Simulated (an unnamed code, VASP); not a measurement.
## TeWS in two plane-wave programs

One calculation is typed for both programs; each brings its own data sets. How far apart do they land? The cell is taken from a series of runs on this material, whose earlier steps may have relaxed, scaled, displaced or heated it; both programs get it as it stands.

Main program and level: unnamed code; plane waves, with VASP 6.6.1 beside it; PBEsol.

## Step 1: Set-up

The cell holds 3 atoms: 1 W, 1 S and 1 Te. Its edges and angles: a = 3.217 Å, b = 3.217 Å, c = 30.400 Å, α = 90.0°, β = 90.0°, γ = 120.0°. Vacuum lies along c.

## Step 2: VASP: zone-centre phonons, PBEsol, pair 1

Second derivatives magnify differences that forces hide, and they need a tight electronic threshold.

Lines of VASP's logs that name or quote its potential files are left out.

File INCAR:

```
SYSTEM = TeWS
PREC = Accurate
ENCUT = 600
EDIFF = 1E-08
NELM = 120
ISMEAR = 0
SIGMA = 0.01
LREAL = .FALSE.
ALGO = Normal
GGA = PS
NBANDS = 15
LASPH = .TRUE.
LORBIT = 11
LWAVE = .FALSE.
LCHARG = .FALSE.
ISIF = 2
IBRION = 8
GGA_COMPAT = .FALSE.
EFERMI = MIDGAP
NELMDL = -8
KPAR = 2
```

File POSCAR:

```
TeWS
1.0
    3.2169391628      0.0000000000      0.0000000000
   -1.6084695814      2.7859510374      0.0000000000
    0.0000000000      0.0000000000     30.4000000000
W S Te
1 1 1
Direct
    0.3333333333      0.6666666667      0.3326055287
    0.6666666666      0.3333333334      0.3824710006
    0.6666666666      0.3333333334      0.2684761022
```

File KPOINTS:

```
Automatic mesh
0
Gamma
9 9 1
0 0 0
```

Potentials, in the order of the species: W, S and Te (PBE family, release 64).

The run is started by

```
mpirun -np 2 vasp_std
```

Numbers of over 12 decimals in the logs are rounded to 6 here.

What it wrote:

```text
[banner, memory and clock lines left out]
running    2 mpi-ranks, on    1 nodes
 distrk:  each k-point on    1 cores,    2 groups
 distr:  one band on    1 cores,    1 groups

 POSCAR found type information on POSCAR W S Te
 POSCAR found :  3 types and       3 ions
|                                                                             |
|               ----> ADVICE to this user running VASP <----                  |
|                                                                             |
|     You enforced a specific xc type in the INCAR file but a different       |
|     [... a line on the potential file left out ...]
|     I HOPE YOU KNOW WHAT YOU ARE DOING!                                     |
|                                                                             |

 LDA part: xc-table for (Slater+PW92), standard interpolation
 POSCAR, INCAR and KPOINTS ok, starting setup
 FFT: planning ... GRIDC
 FFT: planning ... GRID_SOFT
 FFT: planning ... GRID
 WAVECAR not read
 entering main loop
       N       E                     dE             d eps       ncg     rms          rms(c)
DAV:   1     0.134796440307E+03    0.13480E+03   -0.60032E+03   360   0.936E+02
DAV:   2    -0.710386131155E+01   -0.14190E+03   -0.13202E+03   606   0.161E+02
DAV:   3    -0.235803398492E+02   -0.16476E+02   -0.16333E+02   507   0.681E+01
DAV:   4    -0.239747923789E+02   -0.39445E+00   -0.39268E+00   473   0.133E+01
DAV:   5    -0.239860753492E+02   -0.11283E-01   -0.11280E-01   558   0.210E+00
DAV:   6    -0.239863376096E+02   -0.26226E-03   -0.26226E-03   497   0.268E-01
DAV:   7    -0.239863412345E+02   -0.36249E-05   -0.36250E-05   564   0.306E-02
DAV:   8    -0.239863413135E+02   -0.79031E-07   -0.78820E-07   498   0.367E-03    0.259E+01
DAV:   9    -0.230882477421E+02    0.89809E+00   -0.17782E+00   521   0.102E+01    0.121E+01
DAV:  10    -0.229437049059E+02    0.14454E+00   -0.93633E-01   458   0.649E+00    0.413E+00
DAV:  11    -0.229092990035E+02    0.34406E-01   -0.16911E-01   465   0.339E+00    0.919E-01
DAV:  12    -0.229066009202E+02    0.26981E-02   -0.17296E-02   486   0.926E-01    0.515E-01
DAV:  13    -0.229048936381E+02    0.17073E-02   -0.61319E-03   493   0.486E-01    0.207E-01
DAV:  14    -0.229048582707E+02    0.35367E-04   -0.61278E-04   523   0.160E-01    0.108E-01
[...]
DAV:  25    -0.229055519660E+02   -0.26487E-05   -0.57206E-08   414   0.737E-04    0.129E-03
DAV:  26    -0.229055544394E+02   -0.24734E-05   -0.66199E-08   423   0.107E-03    0.536E-04
DAV:  27    -0.229055551089E+02   -0.66948E-06   -0.76497E-09   394   0.402E-04    0.413E-04
DAV:  28    -0.229055554552E+02   -0.34638E-06   -0.14265E-09   334   0.232E-04    0.208E-04
DAV:  29    -0.229055556183E+02   -0.16306E-06   -0.43755E-10   334   0.135E-04    0.974E-05
DAV:  30    -0.229055556844E+02   -0.66060E-07    0.48290E-10   369   0.778E-05    0.589E-05
DAV:  31    -0.229055557331E+02   -0.48772E-07    0.47355E-10   292   0.601E-05    0.198E-05
DAV:  32    -0.229055557393E+02   -0.61691E-08    0.75044E-10   369   0.310E-05
   1 F= -.22905556E+02 E0= -.22905556E+02  d E =0.000000E+00
 Linear response reoptimize wavefunctions to high precision
DAV:   1    -0.229055557438E+02   -0.45184E-08    0.77497E-10   278   0.185E-05
DAV:   2    -0.229055557438E+02    0.38199E-10    0.81741E-10   383   0.737E-06
 Linear response DOF=           6
 Linear response progress:
  Degree of freedom:   1/  6
       N       E                     dE             d eps       ncg     rms          rms(c)
RMM:   1    -0.116766761578E+00   -0.11677E+00   -0.10607E-01  2236   0.179E+00
RMM:   2    -0.112299910665E+00    0.44669E-02   -0.34147E-03  1927   0.356E-01    0.165E-01
RMM:   3    -0.111785699380E+00    0.51421E-03   -0.32351E-04  1968   0.954E-02    0.978E-02
RMM:   4    -0.111605075233E+00    0.18062E-03   -0.35140E-04  1932   0.110E-01    0.130E-02
RMM:   5    -0.111639042906E+00   -0.33968E-04   -0.59710E-06  2177   0.154E-02    0.360E-03
RMM:   6    -0.111646952045E+00   -0.79091E-05   -0.30185E-07  2191   0.334E-03    0.778E-04
RMM:   7    -0.111644527359E+00    0.24247E-05    0.15495E-07  2243   0.866E-04    0.359E-04
RMM:   8    -0.111643318186E+00    0.12092E-05    0.36082E-07  2256   0.348E-04    0.125E-04
RMM:   9    -0.111643062456E+00    0.25573E-06    0.99682E-08  2278   0.119E-04    0.409E-05
RMM:  10    -0.111643080361E+00   -0.17905E-07    0.56171E-08  2314   0.484E-05    0.118E-05
RMM:  11    -0.111643102020E+00   -0.21659E-07    0.22797E-08  2311   0.230E-05    0.348E-06
RMM:  12    -0.111643111423E+00   -0.94025E-08    0.17435E-08  2304   0.137E-05    0.136E-06
 first order change of Fermi-energy  -0.15520E-03
 force on displaced ion       1 direction 1 : -18.420  -0.002   0.000
 Linear response progress:
  Degree of freedom:   2/  6
       N       E                     dE             d eps       ncg     rms          rms(c)
RMM:   1    -0.161285740425E+00   -0.16129E+00   -0.11639E-01   704   0.192E+00
RMM:   2    -0.153019624159E+00    0.82661E-02   -0.51967E-03   569   0.443E-01    0.207E-01
RMM:   3    -0.152527864062E+00    0.49176E-03   -0.46143E-04   609   0.118E-01    0.126E-01
RMM:   4    -0.152494111454E+00    0.33753E-04   -0.29856E-04   588   0.958E-02    0.429E-02
RMM:   5    -0.152586366488E+00   -0.92255E-04   -0.41174E-05   622   0.351E-02    0.218E-02
[...]
RMM:   1    -0.948890847681E-01   -0.94889E-01    0.16495E-02  2982   0.205E+00
RMM:   2    -0.932767255212E-01    0.16124E-02   -0.27041E-03  1996   0.384E-01    0.137E-01
RMM:   3    -0.934709368019E-01   -0.19421E-03   -0.13694E-04  2042   0.723E-02    0.787E-02
RMM:   4    -0.937401819840E-01   -0.26925E-03   -0.75341E-05  2030   0.442E-02    0.139E-02
RMM:   5    -0.936919876957E-01    0.48194E-04   -0.35642E-06  2197   0.104E-02    0.544E-03
RMM:   6    -0.936666359363E-01    0.25352E-04   -0.50349E-07  2182   0.366E-03    0.240E-03
RMM:   7    -0.936756358760E-01   -0.89999E-05    0.35477E-08  2146   0.132E-03    0.643E-04
RMM:   8    -0.936748428089E-01    0.79307E-06    0.48276E-07  2274   0.353E-04    0.165E-04
RMM:   9    -0.936743785835E-01    0.46423E-06    0.11869E-07  2305   0.887E-05    0.949E-05
RMM:  10    -0.936740524972E-01    0.32609E-06   -0.90855E-09  2210   0.563E-05    0.276E-05
RMM:  11    -0.936741499907E-01   -0.97493E-07   -0.48517E-08  2274   0.276E-05    0.353E-06
RMM:  12    -0.936741616036E-01   -0.11613E-07    0.41533E-08  2253   0.181E-05    0.184E-06
RMM:  13    -0.936741536137E-01    0.79899E-08    0.21802E-08  2088   0.147E-05    0.796E-07
 first order change of Fermi-energy   0.14253E-03
 force on displaced ion       2 direction 1 : -10.569  -0.001   0.000
 Linear response progress:
  Degree of freedom:   4/  6
       N       E                     dE             d eps       ncg     rms          rms(c)
RMM:   1    -0.157975697188E+00   -0.15798E+00    0.36356E-02   849   0.211E+00
RMM:   2    -0.155454385636E+00    0.25213E-02   -0.34620E-03   579   0.405E-01    0.352E-01
RMM:   3    -0.155372142473E+00    0.82243E-04   -0.56073E-04   603   0.139E-01    0.264E-01
RMM:   4    -0.155593773587E+00   -0.22163E-03   -0.44674E-04   605   0.939E-02    0.638E-02
RMM:   5    -0.155494165087E+00    0.99608E-04   -0.21447E-04   594   0.711E-02    0.160E-02
RMM:   6    -0.155480605737E+00    0.13559E-04   -0.68859E-06   597   0.156E-02    0.457E-03
RMM:   7    -0.155478609625E+00    0.19961E-05   -0.55828E-07   641   0.394E-03    0.255E-03
RMM:   8    -0.155482309839E+00   -0.37002E-05   -0.36934E-08   627   0.953E-04    0.154E-03
RMM:   9    -0.155488488605E+00   -0.61788E-05   -0.36679E-08   622   0.670E-04    0.241E-04
RMM:  10    -0.155489414080E+00   -0.92547E-06   -0.50454E-08   632   0.236E-04    0.256E-04
RMM:  11    -0.155491168220E+00   -0.17541E-05   -0.22317E-07   642   0.354E-04    0.125E-04
RMM:  12    -0.155492294666E+00   -0.11264E-05   -0.11040E-06   660   0.193E-04    0.613E-05
RMM:  13    -0.155494053702E+00   -0.17590E-05   -0.33898E-07   658   0.242E-04    0.377E-05
RMM:  14    -0.155494013347E+00    0.40356E-07    0.14350E-08   676   0.822E-05    0.159E-05
RMM:  15    -0.155494118042E+00   -0.10469E-06    0.17046E-08   675   0.885E-05    0.107E-05
RMM:  16    -0.155494167787E+00   -0.49745E-07   -0.19226E-07   686   0.508E-05    0.146E-05
RMM:  17    -0.155494184438E+00   -0.16651E-07   -0.48731E-09   671   0.290E-05    0.508E-06
RMM:  18    -0.155494184265E+00    0.17285E-09   -0.47949E-08   629   0.208E-05    0.381E-06
 first order change of Fermi-energy  -0.12501E+01
 force on displaced ion       2 direction 3 :  -0.000   0.000 -17.310
 Linear response progress:
  Degree of freedom:   5/  6
       N       E                     dE             d eps       ncg     rms          rms(c)
RMM:   1    -0.330373065473E-01   -0.33037E-01    0.13975E-03  2848   0.945E-01
RMM:   2    -0.326192539336E-01    0.41805E-03   -0.10569E-03  2045   0.224E-01    0.640E-02
RMM:   3    -0.326279092996E-01   -0.86554E-05   -0.47940E-05  2032   0.426E-02    0.380E-02
RMM:   4    -0.326421000567E-01   -0.14191E-04   -0.10253E-05  2082   0.197E-02    0.935E-03
RMM:   5    -0.326431622163E-01   -0.10622E-05   -0.69829E-07  2213   0.500E-03    0.261E-03
RMM:   6    -0.326331815546E-01    0.99807E-05   -0.15325E-07  2148   0.241E-03    0.395E-04
RMM:   7    -0.326335969295E-01   -0.41537E-06    0.59643E-09  2234   0.373E-04    0.308E-04
RMM:   8    -0.326334906183E-01    0.10631E-06    0.24906E-08  2276   0.131E-04    0.536E-05
RMM:   9    -0.326334204130E-01    0.70205E-07    0.12711E-08  2274   0.409E-05    0.214E-05
RMM:  10    -0.326333859974E-01    0.34416E-07    0.12049E-08  2288   0.167E-05    0.123E-05
RMM:  11    -0.326333684883E-01    0.17509E-07   -0.42319E-09  2286   0.100E-05    0.338E-06
RMM:  12    -0.326333658365E-01    0.26518E-08   -0.58397E-09  2104   0.661E-06    0.162E-06
 first order change of Fermi-energy  -0.21355E-04
 force on displaced ion       3 direction 1 :  -7.073  -0.001  -0.001
 Linear response progress:
  Degree of freedom:   6/  6
       N       E                     dE             d eps       ncg     rms          rms(c)
RMM:   1    -0.975145304156E-01   -0.97515E-01    0.51465E-02   846   0.115E+00
RMM:   2    -0.969047794760E-01    0.60975E-03   -0.22038E-03   578   0.302E-01    0.242E-01
RMM:   3    -0.967503684428E-01    0.15441E-03   -0.48104E-04   601   0.125E-01    0.200E-01
RMM:   4    -0.967807434888E-01   -0.30375E-04   -0.26619E-04   610   0.743E-02    0.711E-02
RMM:   5    -0.967652422224E-01    0.15501E-04   -0.80297E-05   595   0.491E-02    0.164E-02
RMM:   6    -0.967573506769E-01    0.78915E-05   -0.46669E-06   626   0.123E-02    0.731E-03
RMM:   7    -0.967547469721E-01    0.26037E-05   -0.12370E-06   611   0.573E-03    0.261E-03
RMM:   8    -0.967571841860E-01   -0.24372E-05   -0.67623E-08   635   0.130E-03    0.201E-03
RMM:   9    -0.967622877673E-01   -0.51036E-05   -0.92317E-08   612   0.128E-03    0.626E-04
RMM:  10    -0.967653457876E-01   -0.30580E-05   -0.64296E-08   646   0.600E-04    0.307E-04
RMM:  11    -0.967693680020E-01   -0.40222E-05   -0.95953E-08   675   0.783E-04    0.158E-04
RMM:  12    -0.967705386620E-01   -0.11707E-05   -0.69728E-08   677   0.352E-04    0.940E-05
RMM:  13    -0.967719166758E-01   -0.13780E-05   -0.53147E-07   688   0.392E-04    0.624E-05
RMM:  14    -0.967718521244E-01    0.64551E-07   -0.70834E-07   700   0.223E-04    0.441E-05
RMM:  15    -0.967719464259E-01   -0.94301E-07   -0.27357E-07   699   0.123E-04    0.197E-05
RMM:  16    -0.967719645473E-01   -0.18121E-07   -0.20890E-07   697   0.895E-05    0.162E-05
RMM:  17    -0.967719950779E-01   -0.30531E-07   -0.95232E-08   685   0.475E-05    0.101E-05
RMM:  18    -0.967720038805E-01   -0.88025E-08    0.46758E-08   682   0.266E-05    0.331E-06
 first order change of Fermi-energy   0.14613E+00
 force on displaced ion       3 direction 3 :   0.000  -0.000 -14.180
 Linear response finished
```

Parts of OUTCAR (step 2):

```text
ion  position               nearest neighbor table
   1  0.333  0.667  0.333-   2 2.40   2 2.40   2 2.40   3 2.69   3 2.69   3 2.69
   2  0.667  0.333  0.382-   1 2.40   1 2.40   1 2.40
   3  0.667  0.333  0.268-   1 2.69   1 2.69   1 2.69

  LATTYP: Found a hexagonal cell.
 ALAT       =     3.2169391628
 C/A-ratio  =     9.4499766584

 Subroutine GETGRP returns: Found  6 space group operations
 (whereof  6 operations were pure point group operations)

The static configuration has the point symmetry C_3v.

 Found     12 irreducible k-points:

   k-points           NKPTS =     12   k-points in BZ     NKDIM =     12   number of bands    NBANDS=     15

   dimension x,y,z NGX =    28 NGY =   28 NGZ =  250
   dimension x,y,z NGXF=    56 NGYF=   56 NGZF=  500

   ENCUT  =  600.0 eV  44.10 Ry    6.64 a.u.   6.43  6.43 60.72*2*pi/ulx,y,z

   NELECT =      18.0000    total number of electrons

 k-points in reciprocal lattice and weights: Automatic mesh
   0.00000000  0.00000000  0.00000000       0.012
   0.11111111 -0.00000000  0.00000000       0.074
   0.22222222 -0.00000000  0.00000000       0.074
   0.33333333 -0.00000000  0.00000000       0.074
   0.44444444 -0.00000000  0.00000000       0.074
   0.11111111  0.11111111  0.00000000       0.074
   0.22222222  0.11111111  0.00000000       0.148
   0.33333333  0.11111111  0.00000000       0.148
   0.44444444  0.11111111  0.00000000       0.074
   0.22222222  0.22222222  0.00000000       0.074
   0.33333333  0.22222222  0.00000000       0.148
   0.33333333  0.33333333  0.00000000       0.025

 average (electrostatic) potential at core
       1 -47.4615       2 -93.7627       3 -96.4780

  Total        2.7155495      2.7155495     -0.0959811      0.0000000      0.0000000      0.0000000
  in kB       15.9690250     15.9690250     -0.5644251      0.0000000      0.0000000      0.0000000
  external PRESSURE =      10.4578749 kB  Pullay stress =       0.0000000 kB

  energy-cutoff  :      600.00
  volume of cell :      272.45
      direct lattice vectors                 reciprocal lattice vectors
     3.216939163  0.000000000  0.000000000     0.310854495  0.179471927  0.000000000
    -1.608469581  2.785951037  0.000000000     0.000000000  0.358943853  0.000000000
     0.000000000  0.000000000 30.400000000     0.000000000  0.000000000  0.032894737

 POSITION                                       TOTAL-FORCE (eV/Angst)
 -----------------------------------------------------------------------------------
     -0.00000      1.85730     10.11121        -0.000000      0.000000     -0.007169
      1.60847      0.92865     11.62712        -0.000000     -0.000000     -0.020952
      1.60847      0.92865      8.16167         0.000000      0.000000      0.028121
 -----------------------------------------------------------------------------------
    total drift:                                0.000000     -0.000000     -0.000479

 Eigenvectors and eigenvalues of the dynamical matrix
 ----------------------------------------------------

   1 f  =   12.391676 THz    77.859196 2PiTHz  413.341816 cm-1    51.247831 meV
             X         Y         Z           dx          dy          dz
     -0.000000  1.857301 10.111208     0.000000   -0.000000   -0.398743
      1.608470  0.928650 11.627118     0.000000    0.000000    0.916865
      1.608470  0.928650  8.161674     0.000000    0.000000    0.019017

   2 f  =    9.888094 THz    62.128725 2PiTHz  329.831302 cm-1    40.893851 meV
             X         Y         Z           dx          dy          dz
     -0.000000  1.857301 10.111208     0.438713   -0.000028    0.000000
      1.608470  0.928650 11.627118    -0.895249    0.000058   -0.000000
      1.608470  0.928650  8.161674    -0.077843    0.000005   -0.000000

   3 f  =    9.888094 THz    62.128725 2PiTHz  329.831302 cm-1    40.893851 meV
             X         Y         Z           dx          dy          dz
     -0.000000  1.857301 10.111208     0.000028    0.438713    0.000000
      1.608470  0.928650 11.627118    -0.000058   -0.895249    0.000000
      1.608470  0.928650  8.161674    -0.000005   -0.077843   -0.000000

   4 f  =    6.568620 THz    41.271856 2PiTHz  219.105573 cm-1    27.165617 meV
             X         Y         Z           dx          dy          dz
     -0.000000  1.857301 10.111208     0.000000   -0.000000    0.552978
      1.608470  0.928650 11.627118     0.000000    0.000000    0.256928
      1.608470  0.928650  8.161674     0.000000   -0.000000   -0.792593

   5 f  =    4.561984 THz    28.663793 2PiTHz  152.171420 cm-1    18.866843 meV
             X         Y         Z           dx          dy          dz
     -0.000000  1.857301 10.111208     0.521860    0.000004    0.000000
      1.608470  0.928650 11.627118     0.324337    0.000003   -0.000000
      1.608470  0.928650  8.161674    -0.788967   -0.000006    0.000000

   6 f  =    4.561984 THz    28.663793 2PiTHz  152.171420 cm-1    18.866843 meV
             X         Y         Z           dx          dy          dz
     -0.000000  1.857301 10.111208     0.000004   -0.521860   -0.000000
      1.608470  0.928650 11.627118     0.000003   -0.324337   -0.000000
      1.608470  0.928650  8.161674    -0.000006    0.788967   -0.000000

   7 f/i=    0.000147 THz     0.000922 2PiTHz    0.004894 cm-1     0.000607 meV
             X         Y         Z           dx          dy          dz
     -0.000000  1.857301 10.111208    -0.000000    0.000000   -0.731587
      1.608470  0.928650 11.627118    -0.000000    0.000000   -0.305525
      1.608470  0.928650  8.161674    -0.000000    0.000000   -0.609455

   8 f/i=    0.000170 THz     0.001069 2PiTHz    0.005675 cm-1     0.000704 meV
             X         Y         Z           dx          dy          dz
     -0.000000  1.857301 10.111208     0.107824   -0.723580   -0.000000
      1.608470  0.928650 11.627118     0.045028   -0.302170   -0.000000
      1.608470  0.928650  8.161674     0.089830   -0.602829   -0.000000

   9 f/i=    0.000170 THz     0.001069 2PiTHz    0.005675 cm-1     0.000704 meV
             X         Y         Z           dx          dy          dz
     -0.000000  1.857301 10.111208    -0.723580   -0.107824   -0.000000
      1.608470  0.928650 11.627118    -0.302170   -0.045028   -0.000000
      1.608470  0.928650  8.161674    -0.602829   -0.089830   -0.000000

 ELASTIC MODULI CONTR FROM IONIC RELAXATION (kBar)
 Direction    XX          YY          ZZ          XY          YZ          ZX
 --------------------------------------------------------------------------------
 XX        -115.9575    -80.1439   -243.8100     -0.0000     13.9814     -0.0000
 YY         -80.1439   -115.9575   -243.8100      0.0000    -13.9814      0.0000
 ZZ        -243.8100   -243.8100   -607.7339     -0.0000     -0.0000      0.0000
 XY          -0.0000      0.0000     -0.0000    -17.9068     -0.0000     13.9812
 YZ          13.9814    -13.9814     -0.0000     -0.0000   -286.0941      0.0000
 ZX          -0.0000      0.0000      0.0000     13.9812      0.0000   -243.8660
 --------------------------------------------------------------------------------
```

(Continued in part 2 of 3.)

[Lines on the potential files, build, host, timing and source positions are cut from VASP's logs without a mark.]

[Logs are printed without paths, hosts, clocks, repeated set-up lines and the standing remarks that a program may print on its own settings, such as how far it seeks lower states.]

[Hosts, paths, dates, database ids (printed as entryN), source tags and the programs' standing remarks are cut or masked in the printed files.]

[VASP runs that did not converge can be left out without a line of their own.]
